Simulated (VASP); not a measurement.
VASP ran on this input.

**INCAR**
```
SYSTEM = NbB2
PREC = Accurate
ENCUT = 520
EDIFF = 1E-6
NELM = 100
ALGO = Normal
LREAL = .FALSE.
LASPH = .TRUE.
ISMEAR = 1
SIGMA = 0.1
GGA = PE
LMAXMIX = 4
LWAVE = .FALSE.
LCHARG = .FALSE.
ISIF = 2
```

File POSCAR:
```
NbB2
1
    3.1110900000     0.0000000000     0.0000000000
   -1.5555450000     2.6942830000     0.0000000000
    0.0000000000     0.0000000000     3.3452100000
Nb B
1 2
Direct
  0.0000000000   0.0000000000   0.0000000000
  0.3333330000   0.6666670000   0.5000000000
  0.6666670000   0.3333330000   0.5000000000
```

File KPOINTS:
```
k-points along high-symmetry lines
5
Line-mode
Reciprocal
  0.000000   0.000000   0.000000 ! GAMMA
  0.500000   0.000000   0.000000 ! M

  0.500000   0.000000   0.000000 ! M
  0.333333   0.333333   0.000000 ! K

  0.333333   0.333333   0.000000 ! K
  0.000000   0.000000   0.000000 ! GAMMA

  0.000000   0.000000   0.000000 ! GAMMA
  0.000000   0.000000   0.500000 ! A

  0.000000   0.000000   0.500000 ! A
  0.500000   0.000000   0.500000 ! L

  0.500000   0.000000   0.500000 ! L
  0.333333   0.333333   0.500000 ! H

  0.333333   0.333333   0.500000 ! H
  0.000000   0.000000   0.500000 ! A

  0.500000   0.000000   0.500000 ! L
  0.500000   0.000000   0.000000 ! M

  0.333333   0.333333   0.500000 ! H
  0.333333   0.333333   0.000000 ! K
```

POTCAR, in this order: Nb_sv B (PBE.64 set). Program: vasp_std.

Output of the run:

**standard output**
```
 POSCAR found type information on POSCAR NbB
 POSCAR found :  2 types and       3 ions
 Reading from existing POTCAR
 Reading from existing POTCAR
 LDA part: xc-table for (Slater+PW92), standard interpolation
 POSCAR, INCAR and KPOINTS ok, starting setup
 WAVECAR not read
 entering main loop
       N       E                     dE             d eps       ncg     rms          rms(c)
DAV:   1     0.147382368883E+03    0.14738E+03   -0.10147E+04  1170   0.143E+03
DAV:   2    -0.193572944542E+02   -0.16674E+03   -0.16291E+03  1370   0.483E+02
DAV:   3    -0.280461652857E+02   -0.86889E+01   -0.84296E+01  1859   0.860E+01
DAV:   4    -0.283871799652E+02   -0.34101E+00   -0.33739E+00  1703   0.165E+01
DAV:   5    -0.284015664990E+02   -0.14387E-01   -0.13147E-01  1934   0.293E+00    0.115E+01
DAV:   6    -0.249741402649E+02    0.34274E+01   -0.17702E+01  1870   0.322E+01    0.284E+00
DAV:   7    -0.249843162266E+02   -0.10176E-01   -0.60164E-01  1550   0.688E+00    0.187E+00
DAV:   8    -0.249802260040E+02    0.40902E-02   -0.83086E-02  2029   0.280E+00    0.547E-01
DAV:   9    -0.249801940666E+02    0.31937E-04   -0.52516E-03  1851   0.764E-01    0.163E-01
DAV:  10    -0.249802036095E+02   -0.95429E-05   -0.66076E-04  1618   0.293E-01    0.319E-02
DAV:  11    -0.249802059780E+02   -0.23684E-05   -0.54413E-05  1729   0.812E-02    0.208E-02
DAV:  12    -0.249802042066E+02    0.17714E-05   -0.28197E-06  1354   0.219E-02    0.721E-03
DAV:  13    -0.249802047753E+02   -0.56870E-06   -0.83926E-07   871   0.126E-02

 -----------------------------------------------------------------------------
|                                                                             |
|           W    W    AA    RRRRR   N    N  II  N    N   GGGG   !!!           |
|           W    W   A  A   R    R  NN   N  II  NN   N  G    G  !!!           |
|           W    W  A    A  R    R  N N  N  II  N N  N  G       !!!           |
|           W WW W  AAAAAA  RRRRR   N  N N  II  N  N N  G  GGG   !            |
|           WW  WW  A    A  R   R   N   NN  II  N   NN  G    G                |
|           W    W  A    A  R    R  N    N  II  N    N   GGGG   !!!           |
|                                                                             |
|     Your highest band is occupied at some k-points! Unless you are          |
|     performing a calculation for an insulator or semiconductor, without     |
|     unoccupied bands, you have included TOO FEW BANDS!! Please increase     |
|     the parameter NBANDS in file INCAR to ensure that the highest band      |
|     is unoccupied at all k-points. It is always recommended to include      |
|     a few unoccupied bands to accelerate the convergence of                 |
|     molecular-dynamics runs (even for insulators or semiconductors),        |
|     since the presence of unoccupied bands improves wavefunction            |
|     prediction and helps to suppress 'band-crossings'.                      |
|                                                                             |
 -----------------------------------------------------------------------------

   1 F= -.24980205E+02 E0= -.24980210E+02  d E =0.165369E-04
```

File OUTCAR:
```
------------------------ aborting loop because EDIFF is reached ----------------------------------------
  FORCE on cell =-STRESS in cart. coord.  units (eV):
  Direction    XX          YY          ZZ          XY          YZ          ZX
  --------------------------------------------------------------------------------------
  Total        0.9253402      0.9253402     -0.8274292      0.0000000      0.0000000     -0.0000000
  in kB       52.8728647     52.8728657    -47.2783417      0.0000000      0.0000000     -0.0000000
  external PRESSURE =      19.4891295 kB  Pullay stress =       0.0000000 kB
  volume of cell :       28.04
      direct lattice vectors                 reciprocal lattice vectors
     3.111090000  0.000000000  0.000000000     0.321430753  0.185578130  0.000000000
    -1.555545000  2.694283000  0.000000000     0.000000000  0.371156259  0.000000000
     0.000000000  0.000000000  3.345210000     0.000000000  0.000000000  0.298934895
 POSITION                                       TOTAL-FORCE (eV/Angst)
 -----------------------------------------------------------------------------------
      0.00000      0.00000      0.00000        -0.000000      0.000000      0.000000
     -0.00000      1.79619      1.67260         0.000000      0.000000      0.000000
      1.55555      0.89809      1.67260        -0.000000     -0.000000      0.000000
 -----------------------------------------------------------------------------------
    total drift:                                0.000000      0.000000      0.000000
  FREE ENERGIE OF THE ION-ELECTRON SYSTEM (eV)
  ---------------------------------------------------
  free  energy   TOTEN  =       -24.9802047753 eV

  energy  without entropy=      -24.9802213122  energy(sigma->0) =      -24.98021029
```
(Selected blocks of OUTCAR.)

Read the log: what went wrong, and how is it fixed?

The cause: a line-mode KPOINTS file was used for a self-consistent run. The run ends without an error. Against the sound run, the energy per atom (σ→0) rises by 0.281 eV/atom; the pressure rises by 4.12 GPa. To mend it, correct KPOINTS.
KPOINTS:
```
Automatic mesh
0
Gamma
9 9 7
0 0 0
```
The mended run (PBE GGA, plane waves, VASP's PBE PAW potentials (set 64)) converges, and its OSZICAR ends with
```
   1 F= -.25821958E+02 E0= -.25821759E+02  d E =-.596357E-03
```

The structure comes from a computed database's NbB2 entry (P6/mmm); how it stands against other phases isn't given here. The cell was not relaxed at this level. The electron count is odd and the run is not spin-polarised, which forces a metal. VASP warned that the highest band is occupied, so more bands are needed.
